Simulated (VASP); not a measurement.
# H₂: convergence, self-consistent run

H₂, molecule in box, 2 atoms in the cell. PBE; PAW potentials H (PBE set). VASP 6.6.1. The cell is changed on purpose: last atom moved by 0.08 Å along z.

Wanted: energy within 2 meV/atom; forces within 0.01 eV/Å.

What the run is for: forces; Accuracy asked: standard.

POSCAR:
```
H
1.0
   10.0000000000      0.0000000000      0.0000000000
    0.0000000000     10.0000000000      0.0000000000
    0.0000000000      0.0000000000     10.0000000000
H
2
Direct
    0.5332300000      0.4921800000      0.5199500000
    0.4693700000      0.5120200000      0.4948500000
```

The series start from Plane-wave cutoff (eV): 320; Precision mode (PREC): Accurate; Electronic threshold (eV): 1e-6; Bands in all (NBANDS): 11; Aspherical gradient terms in the spheres (LASPH): yes; Projection operators (LREAL): Auto, ROPT -0.00025; Electronic algorithm: ALGO=Normal; Support grid and gradient cutoff: ADDGRID=False GGA_COMPAT=False; Density mixing: defaults. Each series keeps the choices made before it, and each single choice may use up half of a tolerance.

## Plane-wave cutoff (eV)

| Plane-wave cutoff (eV) | Energy less reference (meV/atom) | Forces, largest deviation (eV/Å) | SCF iterations | Time (s) |
|---|---|---|---|---|
| 250 | 36.9 | 0.020 | 21 | 30 |
| 290 | 29.7 | 0.011 | 21 | 28 |
| 320 | 18.9 | 0.002 | 21 | 40 |
| 380 | 9.3 | 0.012 | 21 | 45 |
| 450 | 2.9 | 0.009 | 21 | 58 |
| 560 (reference) | 0.0 | 0.000 | 21 | 102 |

Chosen: 560; the next looser run is off by more than half of the tolerance, so convergence isn't shown beyond this value.

## Precision mode (PREC)

| Precision mode (PREC) | Energy less reference (meV/atom) | Forces, largest deviation (eV/Å) | SCF iterations | Time (s) |
|---|---|---|---|---|
| SingleN | 0.0 | 0.002 | 21 | 12 |
| Normal | 0.0 | 0.000 | 21 | 34 |
| Accurate (reference) | 0.0 | 0.000 | 21 | 102 |

Chosen: SingleN, the loosest value from which every tighter one stays within half of the tolerance.

## Electronic threshold (eV)

| Electronic threshold (eV) | Energy less reference (meV/atom) | Forces, largest deviation (eV/Å) | SCF iterations | Time (s) |
|---|---|---|---|---|
| 0.001 | 1.2 | 0.005 | 14 | 11 |
| 0.0001 | 0.0 | 0.000 | 18 | 11 |
| 1e-5 | 0.0 | 0.000 | 19 | 12 |
| 1e-6 | 0.0 | 0.000 | 21 | 12 |
| 1e-7 | 0.0 | 0.000 | 23 | 12 |
| 1e-8 (reference) | 0.0 | 0.000 | 25 | 14 |

Chosen: 0.0001.

## Bands in all (NBANDS)

| Bands in all (NBANDS) | Energy less reference (meV/atom) | Forces, largest deviation (eV/Å) | SCF iterations | Time (s) |
|---|---|---|---|---|
| 2 | 0.0 | 0.001 | 18 | 4.2 |
| 3 | 0.0 | 0.001 | 18 | 4.6 |
| 5 | 0.0 | 0.001 | 18 | 7.9 |
| 7 | 0.0 | 0.000 | 18 | 7.9 |
| 11 | 0.0 | 0.001 | 18 | 11 |
| 21 (reference) | 0.0 | 0.000 | 18 | 23 |

Chosen: 2.

## Aspherical gradient terms in the spheres (LASPH)

| Aspherical gradient terms in the spheres (LASPH) | Energy less reference (meV/atom) | Forces, largest deviation (eV/Å) | SCF iterations | Time (s) |
|---|---|---|---|---|
| yes | 0.0 | 0.000 | 18 | 4.2 |
| no | 0.9 | 0.013 | 18 | 5.1 |

Chosen: yes; no other choice that stays within half of the tolerance saves 30 % of the time.

## Projection operators (LREAL)

| Projection operators (LREAL) | Energy less reference (meV/atom) | Forces, largest deviation (eV/Å) | SCF iterations | Time (s) |
|---|---|---|---|---|
| Auto, ROPT -0.005 | 0.0 | 0.003 | 18 | 5.7 |
| Auto, ROPT -0.002 | 0.1 | 0.006 | 18 | 5.1 |
| Auto, ROPT -0.001 | 0.0 | 0.002 | 18 | 4.7 |
| Auto, ROPT -0.0005 | 0.0 | 0.001 | 18 | 4.6 |
| Auto, ROPT -0.00025 | 0.0 | 0.000 | 18 | 4.2 |
| Auto, ROPT -0.0001 | 0.0 | 0.000 | 18 | 4.2 |
| False (reference) | 0.0 | 0.000 | 18 | 4.4 |

Chosen: Auto, ROPT -0.001.

## Electronic algorithm

| Electronic algorithm | Energy less reference (meV/atom) | Forces, largest deviation (eV/Å) | SCF iterations | Time (s) |
|---|---|---|---|---|
| ALGO=Normal | 0.0 | 0.000 | 18 | 4.7 |
| ALGO=Fast | 0.1 | 0.008 | 16 | 4.8 |
| ALGO=VeryFast | 0.0 | 0.003 | 18 | 4.9 |
| ALGO=All ISEARCH=1 | 0.0 | 0.009 | 15 | 4.7 |
| ALGO=All ISEARCH=0 | 0.0 | 0.009 | 15 | 5.5 |
| ALGO=Damped TIME=0.4 | 0.0 | 0.019 | 17 | 4.5 |
| ALGO=Damped TIME=0.1 | 0.1 | 0.006 | 26 | 7.7 |

Chosen: ALGO=Normal.

All of these runs have EDIFF = 0.0001, as chosen above.

## Support grid and gradient cutoff

| Support grid and gradient cutoff | Energy less reference (meV/atom) | Forces, largest deviation (eV/Å) | SCF iterations | Time (s) |
|---|---|---|---|---|
| ADDGRID=False GGA_COMPAT=False | 0.0 | 0.000 | 18 | 4.7 |
| ADDGRID=True GGA_COMPAT=False | 0.0 | 0.002 | 18 | 6.8 |
| ADDGRID=False GGA_COMPAT=True | 0.0 | 0.000 | 18 | 5.2 |

Chosen: ADDGRID=False GGA_COMPAT=False.

## Density mixing

| Density mixing | Energy less reference (meV/atom) | Forces, largest deviation (eV/Å) | SCF iterations | Time (s) |
|---|---|---|---|---|
| defaults | 0.0 | 0.000 | 18 | 4.7 |
| AMIN=0.01 | 0.0 | 0.000 | 18 | 6.2 |
| AMIX=0.2 AMIN=0.01 | 0.0 | 0.000 | 19 | 5.1 |
| BMIX=3.0 AMIN=0.01 | 0.1 | 0.000 | 30 | 8.1 |
| AMIX=0.1 BMIX=0.0001 | 0.0 | 0.001 | 12 | 3.0 |
| AMIX=0.1 | 0.0 | 0.001 | 12 | 3.4 |
| BMIX=2.0 | 0.0 | 0.001 | 19 | 5.7 |
| AMIX=0.4 AMIN=0.6 IMIX=2 | 0.1 | 0.004 | 25 | 6.0 |

Chosen: AMIX=0.1 BMIX=0.0001, the fastest of those that stay within half of the tolerance.

## All choices together

| Input | Energy less reference (meV/atom) | Forces, largest deviation (eV/Å) | Time (s) |
|---|---|---|---|
| the program's defaults (naive) | 41.3 | 0.009 | 7.6 |
| chosen settings | 0.1 | 0.001 | 3.0 |
| reference settings throughout | 0.0 | 0.000 | 81 |

The chosen settings stay within the tolerance of the reference run, but the reference itself isn't shown to be converged in: Plane-wave cutoff (eV).

Values of the reference run: Forces: 1.234, -0.3834, 0.4851, -1.234, 0.3834, -0.4851 eV/Å.

## The input

INCAR:
```
SYSTEM = H
  GGA = PE
  ISMEAR = 0
  SIGMA = 0.03
  LWAVE = .FALSE.
  LCHARG = .FALSE.
  ISIF = 0
  PREC = SingleN
  LASPH = .TRUE.
  LREAL = Auto
  ALGO = Normal
  EDIFF = 1E-4
  NELM = 120
  GGA_COMPAT = .FALSE.
  ENCUT = 560
  EFERMI = MIDGAP
  NELMDL = -8
  NBANDS = 2
  ROPT = -0.001
  ADDGRID = .FALSE.
  AMIX = 0.1
  BMIX = 1E-4
```

KPOINTS:
```
k-points
0
Gamma
  1 1 1
```

Commands:
```
cat potpaw_PBE.64/H/POTCAR > POTCAR
mpirun -np 1 vasp_gam > vasp.out
```

The chosen input took VASP 6.6.1 3.0 s on 1 core (AMD EPYC 7R43 (Zen 3)), a shared host.

## An input that fails: damping step far too long

The electronic loop stops at its limit of 93 steps.

Changes against the starting input:
```
- ALGO = Normal
- NELM = 120
+ ALGO = Damped
+ NELM = 93
+ TIME = 2.0
```
